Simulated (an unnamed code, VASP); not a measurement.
# Si2Ni (NiSi2 strained to the junction's net): VASP beside the unnamed code

Aim: how closely do two programs agree when they are given the same cell, functional and k mesh? The cell is generated by rule, not measured, and may not be a known phase. Of the first pair: The structure shown is the start of the unnamed-code relaxation below; VASP solves that cell, so the two are compared at the walk's first step.

Method: plane waves, with VASP 6.6.1 beside it; PBE, in the unnamed code.

## 1. The structure

Symmetry: Fm-3m, No. 225, cubic system. Conventional cell: a = 5.432 Å, b = 5.432 Å, c = 5.432 Å, α = 90.00°, β = 90.00°, γ = 90.00°. Nearest to Si lie 4 Ni at 2.35 Å. Ni has 8 Si at 2.35 Å nearest. Farther neighbours are not listed. That group holds within 0.01 Å; judged at 0.001 Å it is R-3m (No. 166).

## 2. The unnamed code: relaxation, PBE

The unnamed code runs on its default PAW (the set named soft_2) files.

The two programs are compared at the cell with which this relaxation starts, whose forces are those of its first step.

Contents of input.yaml:

```yaml
crystal:
  lattice:
    - [3.843, 0.0, 0.0]
    - [-1.9215, 3.3281356267, 0.0]
    - [0.0, 0.0, 9.3991886476]
  atoms:
    - { symbol: Si, position: [0.0, 0.0, 0.0] }
    - { symbol: Ni, position: [0.3333333333, 0.6666666667, 0.0833333333] }
    - { symbol: Si, position: [0.6666666667, 0.3333333333, 0.1666666667] }
    - { symbol: Si, position: [0.3333333333, 0.6666666667, 0.3333333333] }
    - { symbol: Ni, position: [0.6666666667, 0.3333333333, 0.4166666667] }
    - { symbol: Si, position: [0.0, 0.0, 0.5] }
    - { symbol: Si, position: [0.6666666667, 0.3333333333, 0.6666666667] }
    - { symbol: Ni, position: [0.0, 0.0, 0.75] }
    - { symbol: Si, position: [0.3333333333, 0.6666666667, 0.8333333333] }
kpoints:
  mp_grid: { grid: [12, 12, 3] }
scf:
  occupations: { method: fermi_dirac, width: 0.1 }
  max_iter: 150
hamiltonian:
  xc: pbe
relax:
  f_tol: 0.01
  max_steps: 40
  cell: { fix: [a, b, angles] }
```

Started as:

```console
dft run input.yaml --threads 8 --pin off --max-ram 24576MiB --backend cpu --events-out ev --progress --plain --runs-dir out
```

Numbers of over 12 decimals in the logs are rounded to 6 here.

The program printed:

```text
Engine: dft, aarch64-unknown-linux-gnu
Pseudopotentials: kind: paw
Pseudopotential: Si, paw, valence charge 4, recommended cutoff 420 eV (normal), Si.paw
Pseudopotential: Ni, paw, valence charge 18, recommended cutoff 420 eV (normal), Ni.paw
Functional definition: PBE
  parameter kappa = 0.804
  parameter beta = 0.066725
  exchange = pbe_x(kappa = kappa, mu = beta*pi^2/3)
  correlation = pbe_c(beta = beta)
Crystal: 9 atoms, lattice volume = 120.216 Å³
Basis set: ecut = 420 eV, 2287 PW (Γ), exchange–correlation on 54×54×128 points (8 copies of the dense FFT grid, shifted against one another)
Bands: 48, of which v1, the nominal top of the filled ones, is band 39 counted from 1 (38 counted from 0)
Symmetry: 36 space group operations
Space group: R-3m (ITA 166), of the structure as read, at distance tolerance 4.9e-5 Å
k-points: 50 of 432
Non-local potential: Si, projectors of the file, l = 0: 2, l = 1: 2, l = 2: 2
Non-local potential: Ni, projectors of the file, l = 0: 3, l = 1: 2, l = 2: 3, l = 3: 1
PAW form: soft (Blöchl's): semilocal exchange-correlation on the pseudo side does not see the compensation charge
PAW one-centre angular grid: Si, 110 points (default); XC on 64 Gauss nodes
PAW one-centre angular grid: Ni, 590 points (default); XC on 64 Gauss nodes
Initial density: superposition of atomic densities (neutral atoms: chi_scale 0, normalization atom), corrected by the library's trained network
Initial wavefunctions: pseudopotential atomic-orbital guess
Functional: x = pbe(κ = 0.804, μ = 0.219515), c = pbe(β = 0.066725)
SCF iter   1: F=—  HF=-21337.252443 eV  |F-HF|=—  |Δ(HF+E_count)|=         —  Δρ=1.04e-2  dr2=9.29e-2  ethr=1.77e-3  ⟨swp⟩=7.6  Hψ=10321  notcnv=0  defer=1
preconditioner: auto → Kerker (q_TF=auto, 2.539 Å⁻¹)  [metal: Δε(μ)=0.023 eV  Ē_g=7.324 eV  σ=0.100 eV  W_gap=0.06  n_scr=36 (ndim 8)  ℏωp=24.9 eV  f_vac=0.000  D(μ)=2.77/eV (n_scr^D=24)]
SCF iter   2: F=—  HF=-21337.243836 eV  |F-HF|=—  |Δ(HF+E_count)|=   8.61e-3  Δρ=4.22e-3  dr2=1.85e-2  ethr=1.19e-4  ⟨swp⟩=2.0  Hψ=3009  notcnv=0  defer=1
SCF iter   3: F=—  HF=-21337.241897 eV  |F-HF|=—  |Δ(HF+E_count)|=   1.94e-3  Δρ=5.37e-4  dr2=2.71e-4  ethr=2.38e-5  ⟨swp⟩=1.3  Hψ=2497  notcnv=0  defer=2
SCF iter   4: F=—  HF=-21337.242049 eV  |F-HF|=—  |Δ(HF+E_count)|=   1.52e-4  Δρ=1.98e-4  dr2=6.22e-5  ethr=3.48e-7  ⟨swp⟩=2.1  Hψ=4305  notcnv=0  defer=2
SCF iter   5: F=—  HF=-21337.242043 eV  |F-HF|=—  |Δ(HF+E_count)|=   5.66e-6  Δρ=2.06e-4  dr2=3.69e-5  ethr=7.98e-8  ⟨swp⟩=2.0  Hψ=3728  notcnv=0  defer=2
SCF iter   6: F=—  HF=-21337.242046 eV  |F-HF|=—  |Δ(HF+E_count)|=   2.82e-6  Δρ=7.02e-5  dr2=5.35e-6  ethr=4.73e-8  ⟨swp⟩=2.0  Hψ=3360  notcnv=0  defer=2
SCF iter   7: F=—  HF=-21337.242048 eV  |F-HF|=—  |Δ(HF+E_count)|=   1.72e-6  Δρ=1.15e-5  dr2=2.32e-7  ethr=6.86e-9  ⟨swp⟩=2.0  Hψ=3253  notcnv=0  defer=2
SCF iter   8: F=-21337.242048 eV  HF=-21337.242048 eV  |F-HF|=4.49e-9  |Δ(HF+E_count)|=   1.44e-7  Δρ=2.90e-6  dr2=1.67e-8  ethr=1.28e-10  ⟨swp⟩=4.1  Hψ=8502  notcnv=0
SCF 1 converged in 8 iterations: F = -21337.242048 eV  dr2 = 1.67e-8
  greatest PAW one-centre occupation: 1.000 electrons in one spin orbital (limit 2), on the Ni atom at site 7 (counted from 0), in its partial waves of l = 1
relax step   1: F+E_penalty+E_count = -21337.24204804 eV  Δ(F+E_penalty+E_count) = +0.000e0 eV  max|allowed force component| = 2.228e-2 eV/Å  Δτ_max = 0.0000 Å  P = +1.008 GPa  Ω = 120.216 Å³  fix = [a, b, alpha, beta, gamma]  reactions: a +0.457, b +0.457 GPa  (8 SCF iters, dr2 threshold 1.00e-7 eV, accepted)
[...]
relax step   2: F+E_penalty+E_count = -21337.24787663 eV  Δ(F+E_penalty+E_count) = -5.829e-3 eV  max|allowed force component| = 1.345e-2 eV/Å  Δτ_max = 0.0045 Å  P = +0.314 GPa  Ω = 120.791 Å³  energy of the carried Pulay correction = -1.570e-4 eV  fix = [a, b, alpha, beta, gamma]  reactions: a -0.007, b -0.007 GPa  (6 SCF iters, dr2 threshold 9.00e-7 eV, accepted)
[...]
relax step   3: F+E_penalty+E_count = -21337.24941935 eV  Δ(F+E_penalty+E_count) = -1.543e-3 eV  max|allowed force component| = 9.540e-4 eV/Å  Δτ_max = 0.0043 Å  P = -0.267 GPa  Ω = 121.287 Å³  energy of the carried Pulay correction = -2.920e-4 eV  fix = [a, b, alpha, beta, gamma]  reactions: a -0.404, b -0.404 GPa  (6 SCF iters, dr2 threshold 9.00e-7 eV, accepted)
[...]
relax step   4: F+E_penalty+E_count = -21337.24972045 eV  Δ(F+E_penalty+E_count) = -3.011e-4 eV  max|allowed force component| = 9.941e-4 eV/Å  Δτ_max = 0.0000 Å  P = -0.266 GPa  Ω = 121.287 Å³  fix = [a, b, alpha, beta, gamma]  reactions: a -0.404, b -0.404 GPa  stress off target by 9.97e-3 GPa on what of the cell is left free  SCF on the basis re-selected at this cell (its energy is not comparable with the rows above)  (6 SCF iters)
basis re-selected at this cell: Δ(F+E_penalty+E_count) = -3.011e-4 eV, ΔP = +0.001 GPa vs the last step (what re-selecting the basis moved, of the pressure what is left beyond the Pulay correction that the steps carried, after the strain that the cell walked since its last selection, with what the two solves' SCF thresholds leave and, on support functions, any second-order correction that the steps lacked; it is no m [...]
SCF converged after 6 iterations
Free energy (F): -21337.249720 eV
Harris-Foulkes:  -21337.249720 eV  (|F-HF|=7.28e-12)
Internal energy: -21337.160718 eV  (E = F + TS)
E sigma→0 (E₀):  -21337.205219 eV
Entropy (-TS):   -0.089002 eV (-9.889 meV/atom)
Fermi energy:    12.835525 eV
--- Per-component energies (eV) ---
  E_band       = -1055.640422
  E_kinetic    = 1107.320623
  E_local      = -14808.880524  (includes V_loc(G=0)·N_el)
  E_nonlocal   = 2038.819658
  E_hartree    = 6401.051826
  E_xc         = -596.264627
  E_vxc        = -623.383345  (∫ρ·V_xc dr)
  E_paw        = -7954.335885  (= ΣΔE_a)
  E_vpaw       = -1571.622353  (= ΣTr[D̂ρ^β])
  E_aug_tail   = 0.001706  (compensation charges beyond the density's cutoff)
  E_ewald      = -7524.873494
  E_smearing   = -0.089002  (= −TS)
  E_closure    = -0.000000  (closes the sum)
  Σ components = -21337.249720   (vs F -21337.249720, Δ=0.00e0)
--- Forces (eV/Å), atoms counted from 1 ---
  atom   1  Si     0.00000000     0.00000000    -0.00099406
  atom   2  Ni    -0.00000000    -0.00000000     0.00000000
  atom   3  Si     0.00000000    -0.00000000     0.00099406
  atom   4  Si    -0.00000000     0.00000000    -0.00099406
  atom   5  Ni     0.00000000     0.00000000     0.00000000
  atom   6  Si    -0.00000000    -0.00000000     0.00099406
  atom   7  Si     0.00000000     0.00000000    -0.00099406
  atom   8  Ni     0.00000000     0.00000000     0.00000000
  atom   9  Si    -0.00000000    -0.00000000     0.00099406
  max |Σ_I F_I| component: 4.63e-17 eV/Å
--- Stress (GPa, compression-positive) ---
       -0.403823      -0.000000       0.000000
       -0.000000      -0.403823       0.000000
       -0.000000       0.000000       0.009970
  P = ⅓ Tr σ = -0.2659 GPa (-2.659 kbar)
--- Relaxed structure (3 steps of the walk, 3 accepted, 1 SCFs on fresh bases) ---
  F+E_penalty+E_count = -21337.24972045 eV   max|allowed force component| = 9.941e-4 eV/Å   (the final SCF, on the basis selected at the relaxed cell)
  cell:  # Å, volume = 121.2873 Å³
    - [3.843000, 0, 0]
    - [-1.921500, 3.328136, 0]
    - [0, 0, 9.482960]
  atoms:
    - { symbol: Si, position: [0, 0, -0.000941466] }
    - { symbol: Ni, position: [0.333333, 0.666667, 0.083333] }
    - { symbol: Si, position: [0.666667, 0.333333, 0.167608] }
    - { symbol: Si, position: [0.333333, 0.666667, 0.332392] }
    - { symbol: Ni, position: [0.666667, 0.333333, 0.416667] }
    - { symbol: Si, position: [0, 0, 0.500941] }
    - { symbol: Si, position: [0.666667, 0.333333, 0.665725] }
    - { symbol: Ni, position: [0, 0, 0.75] }
    - { symbol: Si, position: [0.333333, 0.666667, 0.834275] }
```

The job ended after 7.9 s (8 threads of Arm Neoverse V2, shared host; peak memory 0.73 GiB).

The column dr2 measures how far the density is from self-consistency, as an energy; F and HF (Harris–Foulkes) agree once it is small.

## 3. VASP: single point, PBE, start cell, pair 1

The same cell, functional, mesh and smearing now go to VASP, with its own data sets.

Lines of VASP's logs that name or quote its potential files are left out.

Contents of INCAR:

```
SYSTEM = Si2Ni
PREC = Accurate
ENCUT = 520
EDIFF = 1E-06
NELM = 120
ISMEAR = -1
SIGMA = 0.1
LREAL = .FALSE.
ALGO = Normal
GGA = PE
NBANDS = 36
LASPH = .TRUE.
LORBIT = 11
LWAVE = .FALSE.
LCHARG = .FALSE.
ISIF = 2
GGA_COMPAT = .FALSE.
KPAR = 2
```

Contents of POSCAR:

```
Si2Ni
1.0
    3.8430000000      0.0000000000      0.0000000000
   -1.9215000000      3.3281360000      0.0000000000
    0.0000000000      0.0000000000      9.3991890000
Si Ni
6 3
Direct
    0.0000000000      0.0000000000      0.0000000000
    0.6666667167      0.3333334335      0.1666666135
    0.3333332833      0.6666665665      0.3333333333
    0.0000000000      0.0000000000      0.4999999468
    0.6666667167      0.3333334335      0.6666666667
    0.3333332833      0.6666665665      0.8333332801
    0.3333332833      0.6666665665      0.0833333599
    0.6666667167      0.3333334335      0.4166666933
    0.0000000000      0.0000000000      0.7499999202
```

Contents of KPOINTS:

```
Automatic mesh
0
Gamma
12 12 3
0 0 0
```

Potentials, in the order of the species: Si and Ni (PBE family, release 64).

Started as:

```console
mpirun -np 2 vasp_std
```

The program printed:

```text
[banner, memory and clock lines left out]
running    2 mpi-ranks, on    1 nodes
 distrk:  each k-point on    1 cores,    2 groups
 distr:  one band on    1 cores,    1 groups

 POSCAR found type information on POSCAR SiNi
 POSCAR found :  2 types and       9 ions
 LDA part: xc-table for (Slater+PW92), standard interpolation
 POSCAR, INCAR and KPOINTS ok, starting setup
 FFT: planning ... GRIDC
 FFT: planning ... GRID_SOFT
 FFT: planning ... GRID
 WAVECAR not read
 entering main loop
       N       E                     dE             d eps       ncg     rms          rms(c)
DAV:   1     0.332701241582E+03    0.33270E+03   -0.22707E+04  3600   0.157E+03
DAV:   2    -0.280899907762E+02   -0.36079E+03   -0.34721E+03  3612   0.345E+02
DAV:   3    -0.569724032388E+02   -0.28882E+02   -0.27759E+02  4204   0.110E+02
DAV:   4    -0.581609341392E+02   -0.11885E+01   -0.11770E+01  4428   0.204E+01
DAV:   5    -0.582009873494E+02   -0.40053E-01   -0.40000E-01  4624   0.383E+00    0.281E+01
DAV:   6    -0.719412461158E+02   -0.13740E+02   -0.17564E+02  4588   0.198E+02    0.439E+01
DAV:   7    -0.531792521665E+02    0.18762E+02   -0.44168E+01  4332   0.114E+02    0.108E+01
DAV:   8    -0.523885553991E+02    0.79070E+00   -0.15203E+01  5420   0.488E+01    0.661E+00
DAV:   9    -0.521388383883E+02    0.24972E+00   -0.22080E+00  5072   0.183E+01    0.163E+00
DAV:  10    -0.521411726615E+02   -0.23343E-02   -0.48208E-02  4620   0.212E+00    0.955E-01
DAV:  11    -0.521384903164E+02    0.26823E-02   -0.98491E-03  4076   0.456E-01    0.466E-01
DAV:  12    -0.521381078553E+02    0.38246E-03   -0.34757E-03  4660   0.850E-01    0.184E-01
DAV:  13    -0.521380454259E+02    0.62429E-04   -0.55204E-04  4552   0.375E-01    0.255E-02
DAV:  14    -0.521380498392E+02   -0.44133E-05   -0.60675E-05  4812   0.789E-02    0.247E-02
DAV:  15    -0.521380504904E+02   -0.65118E-06   -0.41105E-06  3932   0.139E-02
   1 F= -.52138050E+02 E0= -.52092785E+02  d E =-.905312E-01
```

[end of part 1 of 2]

[Lines on the potential files, build, host, timing and source positions are cut from VASP's logs without a mark.]

[Logs are printed without paths, hosts, clocks, repeated set-up lines and the standing remarks that a program may print on its own settings, such as how far it seeks lower states.]

[Hosts, paths, dates, database ids (printed as entryN), source tags and the programs' standing remarks are cut or masked in the printed files.]

[VASP runs that did not converge can be left out without a line of their own.]
